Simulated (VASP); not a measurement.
Level of theory: PBE GGA, VASP's PBE PAW potentials (set 64) (plane waves; VASP).

Input for VASP

### INCAR
```
ALGO = Normal
EDIFF = 1E-8
ENCUT = 300
GGA = PE
ISIF = 2
ISMEAR = 0
LASPH = .TRUE.
LCHARG = .FALSE.
LEPSILON = .TRUE.
LMAXMIX = 4
LREAL = .FALSE.
LWAVE = .FALSE.
NELM = 100
PREC = Accurate
SIGMA = 0.01
SYSTEM = RuSi
```

### KPOINTS
```
kpoints
0
Gamma
  6 6 6
```

POSCAR:
```
RuSi
4.612110
  1.0000000000   0.0000000000   0.0000000000
  0.0000000000   1.0000000000   0.0000000000
  0.0000000000   0.0000000000   1.0000000000
Si Ru
4 4
Cartesian
  0.1620000000   0.3380000000   0.6620000000
  0.6620000000   0.1620000000   0.3380000000
  0.8380000000   0.8380000000   0.8380000000
  0.3380000000   0.6620000000   0.1620000000
  0.8720000000   0.6280000000   0.3720000000
  0.3720000000   0.8720000000   0.6280000000
  0.1280000000   0.1280000000   0.1280000000
  0.6280000000   0.3720000000   0.8720000000
```

POTCAR, in this order: Si Ru_pv (PBE.64 set). Program: vasp_std.

At this cut-off the stress carries a Pulay error, which pulls relaxed volumes low.

What does the run give for the energy per atom (σ→0), pressure, largest force?

```
Item                           Result
---------------------  --------------
energy per atom (σ→0)  -7884 meV/atom
pressure                    22.98 GPa
largest force              0.725 eV/Å
```

The structure is a typed RuSi crystal. The cell was not relaxed at this level. The run is one of a series of settings (EDIFF = 1E-8, LEPSILON = .TRUE., SIGMA = 0.01, KPOINTS 6×6×6 Γ-centred mesh against the base run), some of them coarse on purpose.
